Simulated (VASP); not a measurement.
# ZrBr (Pm-3m) in VASP: reference runs

How does ZrBr come out in PBE? The cell is run as given.

All numbers are computed with VASP 6.6.1; they aren't measurements. Logs are shortened: lines on timing, memory, paths and dates and some standing lists are left out, and cuts for length are marked.

### Step 1. Starting point

Symmetry: Pm-3m, No. 221, cubic system. Conventional cell: a = 3.441 Å, b = 3.441 Å, c = 3.441 Å, α = 90.00°, β = 90.00°, γ = 90.00°. Zr (site symmetry m-3m) has 8 Br at 2.98 Å as nearest neighbours. Br (site symmetry m-3m) has 8 Zr at 2.98 Å as nearest neighbours.

The cell was built by a generator and needn't be a form met in nature.

### Step 2. Single point, PBE

INCAR reads:

```
ALGO = Normal
EDIFF = 1E-7
ENCUT = 520
GGA = PE
ISIF = 2
ISMEAR = -1
LASPH = True
LCHARG = False
LREAL = False
LWAVE = False
NBANDS = 16
NELM = 80
PREC = Accurate
SIGMA = 0.05
```

KPOINTS reads:

```
k-points
0
Gamma
  8 8 8
```

POSCAR reads:

```
ZrBr
1.0
    3.4407500000      0.0000000000      0.0000000000
    0.0000000000      3.4407500000      0.0000000000
    0.0000000000      0.0000000000      3.4407500000
Zr Br
1 1
Direct
    0.5000000000      0.5000000000      0.5000000000
    0.0000000000      0.0000000000      0.0000000000
```

Potentials or basis: VASP PAW PBE potentials, release 64 (Zr_sv, Br).

Command:

```bash
cat potpaw_PBE.64/Zr_sv/POTCAR potpaw_PBE.64/Br/POTCAR > POTCAR
mpirun -np 1 vasp_std > vasp.out
```

OUTCAR:

```text
EDIFF = 1E-7
   ENCUT = 520
   GGA = PE
   ISIF = 2
   ISMEAR = -1
   LASPH = True
   LREAL = False
   NELM = 80
   PREC = Accurate

 ion  position               nearest neighbor table
   1  0.500  0.500  0.500-   2 2.98   2 2.98   2 2.98   2 2.98   2 2.98   2 2.98   2 2.98   2 2.98

   2  0.000  0.000  0.000-   1 2.98   1 2.98   1 2.98   1 2.98   1 2.98   1 2.98   1 2.98   1 2.98

  LATTYP: Found a simple cubic cell.
 ALAT       =     3.4407500000

  Lattice vectors:

 A1 = (   3.4407500000,   0.0000000000,   0.0000000000)
 A2 = (   0.0000000000,   3.4407500000,   0.0000000000)
 A3 = (   0.0000000000,   0.0000000000,   3.4407500000)

Analysis of symmetry for initial positions (statically):
=====================================================================
 Subroutine PRICEL returns:
 Original cell was already a primitive cell.

 Routine SETGRP: Setting up the symmetry group for a
 simple cubic supercell.

 Subroutine GETGRP returns: Found 48 space group operations
 (whereof 48 operations were pure point group operations)
 out of a pool of 48 trial point group operations.

The static configuration has the point symmetry O_h .

Analysis of symmetry for dynamics (positions and initial velocities):
=====================================================================
 Subroutine PRICEL returns:
 Original cell was already a primitive cell.

 Routine SETGRP: Setting up the symmetry group for a
 simple cubic supercell.

 Subroutine GETGRP returns: Found 48 space group operations
 (whereof 48 operations were pure point group operations)
 out of a pool of 48 trial point group operations.

The dynamic configuration has the point symmetry O_h .

 Subroutine INISYM returns: Found 48 space group operations
 (whereof 48 operations are pure point group operations),
 and found     1 'primitive' translations

----------------------------------------------------------------------------------------

                                     Primitive cell

  volume of cell :      40.7342

  direct lattice vectors                    reciprocal lattice vectors
     3.440750000  0.000000000  0.000000000     0.290634309  0.000000000  0.000000000
     0.000000000  3.440750000  0.000000000     0.000000000  0.290634309  0.000000000
     0.000000000  0.000000000  3.440750000     0.000000000  0.000000000  0.290634309

  length of vectors
     3.440750000  3.440750000  3.440750000     0.290634309  0.290634309  0.290634309

  position of ions in fractional coordinates (direct lattice)
     0.500000000  0.500000000  0.500000000
     0.000000000  0.000000000  0.000000000

  ion indices of the primitive-cell ions
   primitive index   ion index
                 1           1
                 2           2

----------------------------------------------------------------------------------------

 KPOINTS: k-points

Automatic generation of k-mesh.
 Grid dimensions read from file:
 generate k-points for:    8    8    8

 Generating k-lattice:

  Cartesian coordinates                     Fractional coordinates (reciprocal lattice)
     0.036329289  0.000000000  0.000000000     0.125000000  0.000000000  0.000000000
     0.000000000  0.036329289  0.000000000     0.000000000  0.125000000  0.000000000
     0.000000000  0.000000000  0.036329289     0.000000000  0.000000000  0.125000000

  Length of vectors
     0.036329289  0.036329289  0.036329289

  Shift w.r.t. Gamma in fractional coordinates (k-lattice)
     0.000000000  0.000000000  0.000000000

 Subroutine IBZKPT returns following result:
 ===========================================

 Found     35 irreducible k-points:

 Following reciprocal coordinates:
            Coordinates               Weight
  0.000000  0.000000  0.000000      1.000000
  0.125000  0.000000  0.000000      6.000000
  0.250000  0.000000  0.000000      6.000000
  0.375000  0.000000  0.000000      6.000000
  0.500000  0.000000  0.000000      3.000000
  0.125000  0.125000  0.000000     12.000000
[... 16 lines left out ...]
  0.375000  0.375000  0.125000     24.000000
  0.500000  0.375000  0.125000     24.000000
 [... further k-points ...]
   k-points           NKPTS =     35   k-points in BZ     NKDIM =     35   number of bands    NBANDS=     16
   number of dos      NEDOS =    301   number of ions     NIONS =      2
   total plane-waves  NPLWV =  21952
   dimension x,y,z NGX =    28 NGY =   28 NGZ =   28
   dimension x,y,z NGXF=    56 NGYF=   56 NGZF=   56
   ions per type =               1   1
   NGX,Y,Z   is equivalent  to a cutoff of  13.53, 13.53, 13.53 a.u.
   NGXF,Y,Z  is equivalent  to a cutoff of  27.06, 27.06, 27.06 a.u.
 SYSTEM =  unknown system
   PREC   = accura    normal or accurate (medium, high low for compatibility)
   ISTART =      0    job   : 0-new  1-cont  2-samecut
   ICHARG =      2    charge: 1-file 2-atom 10-const
   ISPIN  =      1    spin polarized calculation?
   LNONCOLLINEAR =      F non collinear calculations
   LSORBIT =      F    spin-orbit coupling
   LASPH  =      T    aspherical Exc in radial PAW
   ENCUT  =  520.0 eV  38.22 Ry    6.18 a.u.   6.40  6.40  6.40*2*pi/ulx,y,z
   NELM   =     80;   NELMIN=  2; NELMDL= -5     # of ELM steps
   EDIFF  = 0.1E-06   stopping-criterion for ELM
   LREAL  =      F    real-space projection
   EDIFFG = 0.1E-05   stopping-criterion for IOM
   NSW    =      0    number of steps for IOM
   IBRION =     -1    ionic relax: 0-MD 1-quasi-New 2-CG
   NFREE  =      0    steps in history (QN), initial steepest desc. (CG)
   ISIF   =      2    stress and relaxation
   ISYM   =      2    0-nonsym 1-usesym 2-fastsym
   POTIM  = 0.5000    time-step for ionic-motion
   TEBEG  =    0.0;   TEEND  =   0.0 temperature during run
   PSTRESS=    0.0 pullay stress
   NELECT =      19.0000    total number of electrons
   NUPDOWN=      -1.0000    fix difference up-down
   EMIN   =  10.00;   EMAX   =-10.00  energy-range for DOS
   EFERMI =   0.00;   METHOD = LEGACY
   ISMEAR =    -1;   SIGMA  =   0.05  broadening in eV -4-tet -1-fermi 0-gaus
   EFERMI_NEDOS =   21; number of points for ismear=-14 and -15
   IALGO  =     38    algorithm
   IMIX   =      4    mixing-type and parameters
     AMIX     =   0.40;   BMIX     =  1.00
     AMIX_MAG =   1.60;   BMIX_MAG =  1.00
  volume/ion in A,a.u.               =      20.37       137.44
  Fermi-wavevector in a.u.,A,eV,Ry     =   1.269618  2.399229 21.931621  1.611929
  Thomas-Fermi vector in A             =   2.402649
   LORBIT       =      0    0 simple, 1 ext, 2 COOP (PROOUT), +10 PAW based schemes
   GGA     = PE    functional components
   LHFCALC =     F    Hartree Fock is set to
   AEXX    =    0.0000 exact exchange contribution
   IVDW    =     0    specifies the selected vdW correction
   LEPSILON=     F    determine dielectric tensor
   LRPA    =     F    only Hartree local field effects (RPA)
 non-spin polarized calculation
  energy-cutoff  :      520.00
  volume of cell :       40.73
 maximum number of plane-waves:      1110
 NGX is ok and might be reduce to    28
   NGX = 13   NGY = 13   NGZ = 13

 number of electron      19.0000003 magnetization

 Free energy of the ion-electron system (eV)
  ---------------------------------------------------
  ext. energy  EPLUGINS =         0.00000000
  ---------------------------------------------------
  free energy    TOTEN  =       -10.36832478 eV

  energy without entropy =      -10.33703212  energy(sigma->0) =      -10.35267845

 E-fermi :  10.0948     XC(G=0): -11.1407

 val. band max:       10.0805860721   @ k =   0.3750   0.3750   0.1250
 cond. band min:      10.0972418616   @ k =   0.5000   0.2500   0.2500
 fundamental gap:      0.0166557895
 Fermi energy:        10.0948222385

 k-point     1 :       0.0000    0.0000    0.0000
  band No.  band energies     occupation
      1     -39.7021      2.00000
      2     -17.6618      2.00000
      3     -17.6618      2.00000
      4     -17.6618      2.00000
      5      -9.0697      2.00000
      6       4.7515      2.00000
[... 8 lines left out ...]
     15      17.7608      0.00000
     16      17.7608      0.00000

 k-point     2 :       0.1250    0.0000    0.0000
  band No.  band energies     occupation
      1     -39.6989      2.00000
      2     -17.7134      2.00000
      3     -17.6573      2.00000
      4     -17.6573      2.00000
      5      -8.9682      2.00000
      6       3.7989      2.00000
[... 8 lines left out ...]
     15      16.9252      0.00000
     16      18.1090      0.00000

 k-point     3 :       0.2500    0.0000    0.0000
  band No.  band energies     occupation
      1     -39.6913      2.00000
      2     -17.8350      2.00000
      3     -17.6461      2.00000
      4     -17.6461      2.00000
      5      -8.7122      2.00000
      6       2.3281      2.00000
[... 8 lines left out ...]
     15      15.4207      0.00000
     16      18.6826      0.00000

 k-point     4 :       0.3750    0.0000    0.0000
  band No.  band energies     occupation
      1     -39.6837      2.00000
      2     -17.9530      2.00000
      3     -17.6348      2.00000
      4     -17.6348      2.00000
      5      -8.4366      2.00000
      6       1.2310      2.00000
[... 8 lines left out ...]
     15      14.1738      0.00000
     16      17.2424      0.00000
[... 324 lines left out ...]
 k-point    22 :       0.5000    0.2500    0.1250
  band No.  band energies     occupation
      1     -39.6673      2.00000
      2     -17.9516      2.00000
      3     -17.7721      2.00000
      4     -17.6587      2.00000
      5      -8.2069      2.00000
      6       1.5658      2.00000
[... 8 lines left out ...]
     15      15.1822      0.00000
     16      16.7249      0.00000

 k-point    23 :       0.3750    0.3750    0.1250
  band No.  band energies     occupation
      1     -39.6630      2.00000
      2     -17.8890      2.00000
      3     -17.8765      2.00000
      4     -17.6528      2.00000
      5      -8.1812      2.00000
      6       2.1584      2.00000
[... 8 lines left out ...]
     15      16.7064      0.00000
     16      17.8726      0.00000

 k-point    24 :       0.5000    0.3750    0.1250
  band No.  band energies     occupation
      1     -39.6600      2.00000
      2     -17.9247      2.00000
      3     -17.8724      2.00000
      4     -17.6483      2.00000
      5      -8.1409      2.00000
      6       2.0186      2.00000
[... 8 lines left out ...]
     15      16.2634      0.00000
     16      17.5626      0.00000

 [... further k-points ...]
[... 5 lines left out ...]
  --------------------------------------------------------------------------------------
  -------------------------------------------------------------------------------------
  Total       -0.0011340     -0.0011340     -0.0011340      0.0000000      0.0000000     -0.0000000
  in kB       -0.0446027     -0.0446027     -0.0446027      0.0000000      0.0000000     -0.0000000
  external PRESSURE =      -0.0446027 kB  Pullay stress =       0.0000000 kB

 VOLUME and BASIS-vectors are now :
 -----------------------------------------------------------------------------
  energy-cutoff  :      520.00
  volume of cell :       40.73
      direct lattice vectors                 reciprocal lattice vectors
     3.440750000  0.000000000  0.000000000     0.290634309  0.000000000  0.000000000
     0.000000000  3.440750000  0.000000000     0.000000000  0.290634309  0.000000000
     0.000000000  0.000000000  3.440750000     0.000000000  0.000000000  0.290634309

 POSITION                                       TOTAL-FORCE (eV/Angst)
 -----------------------------------------------------------------------------------
      1.72037      1.72037      1.72037         0.000000      0.000000      0.000000
      0.00000      0.00000      0.00000         0.000000      0.000000      0.000000
 -----------------------------------------------------------------------------------
    total drift:                                0.000000      0.000000      0.000000

  FREE ENERGIE OF THE ION-ELECTRON SYSTEM (eV)
  ---------------------------------------------------
  free  energy   TOTEN  =       -10.3683247823 eV

  energy  without entropy=      -10.3370321238  energy(sigma->0) =      -10.35267845
```

Wall time 39 s (1 thread of AMD EPYC 7R43 (Zen 3), shared host); peak memory 0.13 GiB.

What came out:

```
Free energy            : -10.3683 eV
Pressure               : 0.0 GPa
Band gap on the k mesh : none (metal or under the smearing width)
```

Caveat: an odd number of electrons without spin polarisation forces a metal; a magnetic or distorted state may lie lower.
